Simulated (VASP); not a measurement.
An input for Quantum ESPRESSO's pw.x (written as the equivalent of a VASP run, and not itself run):

```
&CONTROL
  calculation = 'scf'
  pseudo_dir = './pseudo'
  outdir = './out'
  tprnfor = .true.
  tstress = .true.
/
&SYSTEM
  ibrav = 0
  nat = 4
  ntyp = 2
  ecutwfc = 96
  occupations = 'smearing'
  smearing = 'gaussian'
  degauss = 0.0147
  input_dft = 'pbe'
  nspin = 2
  starting_magnetization(2) = 0.4
/
&ELECTRONS
  conv_thr = 7.3e-08
  electron_maxstep = 100
/
ATOMIC_SPECIES
  As 74.922 As.upf
  Mn 54.938 Mn.upf
CELL_PARAMETERS angstrom
     0.0000000    3.0355780    3.0355780
     3.0355780    0.0000000    3.0355780
     3.0355780    3.0355780    0.0000000
ATOMIC_POSITIONS crystal
  As   0.0000000  0.0000000  0.0000000
  Mn   0.5000000  0.5000000  0.5000000
  Mn   0.2500000  0.2500000  0.2500000
  Mn   0.7500000  0.7500000  0.7500000
K_POINTS automatic
  5 5 5 0 0 0
```

### Question
Write the VASP files for the same calculation (PBE).

### Answer
This is not unique; one that fits is 
**INCAR**
```
# general
SYSTEM =Mn3As
PREC   =Accurate
ENCUT  =300
LREAL  =.FALSE.
LASPH  =.TRUE.

# electronic loop
EDIFF  =1E-6
NELM   =100
ALGO   =Normal
LMAXMIX=4

# smearing
ISMEAR =0
SIGMA  =0.2

# functional
GGA    =PE

# spin
ISPIN  =2
MAGMOM =0.0 4.0 4.0 4.0

# ions
ISIF   =2

# output
LWAVE  =.FALSE.
LCHARG =.FALSE.
LORBIT =11
```

File KPOINTS:
```
kpoints
0
gamma
 5 5 5
```

POSCAR:
```
Mn3As
1
    0.0000000000     3.0355780000     3.0355780000
    3.0355780000     0.0000000000     3.0355780000
    3.0355780000     3.0355780000     0.0000000000
As Mn
1 3
Direct
  0.0000000000   0.0000000000   0.0000000000
  0.5000000000   0.5000000000   0.5000000000
  0.2500000000   0.2500000000   0.2500000000
  0.7500000000   0.7500000000   0.7500000000
```

POTCAR, in this order: As Mn_pv (PBE.64 set). Program: vasp_std.

Limits of the translation: the potentials are each code's own (VASP's PAW set, PseudoDojo norm-conserving files in pw.x), so ENCUT and ecutwfc are chosen apart and not converted; conv_thr bounds pw.x's estimated SCF error, while EDIFF bounds the energy change between steps; starting_magnetization is a fraction of the valence charge and MAGMOM a moment in μB, so they match only roughly.

The structure was generated: Mn3As was put into an ordered model structure, which need not be its known phase. The cell was not relaxed at this level. The k-mesh is coarse (spacing up to 0.36 per Å, 2π included), so the numbers may not be converged in it.
